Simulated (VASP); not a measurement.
```
Mg2Sn
1.0
    0.00000     3.40538     3.40538
    3.40538     0.00000     3.40538
    3.40538     3.40538     0.00000
Mg Sn
2 1
Cartesian
  1.50269   1.70269   1.70269
  5.10806   5.10806   5.10806
  6.81075   3.40538   3.40538
```

Level of theory: PBE GGA, VASP's PBE PAW potentials (set 64) (plane waves; VASP). Settings: 480 eV cut-off, 8×8×8 Γ-centred mesh, first-order Methfessel-Paxton smearing of 0.10 eV, potentials Mg Sn_d.

Q: Which forces act on the atoms, in eV/Å?

A: 
```csv
atom,Fx,Fy,Fz
Mg1,0.603,0.000,0.000
Mg2,-0.179,0.000,0.000
Sn3,-0.424,0.000,0.000
```

Q: Give the stress tensor in GPa (positive for a compressed cell).

A: 
```
0.39  0.00  0.00
0.00  0.24  1.01
0.00  1.01  0.24
```
The pressure is its mean diagonal, 0.29 GPa.

The compound is Mg2Sn in the antifluorite structure. This cell was strained or had an atom moved on purpose.
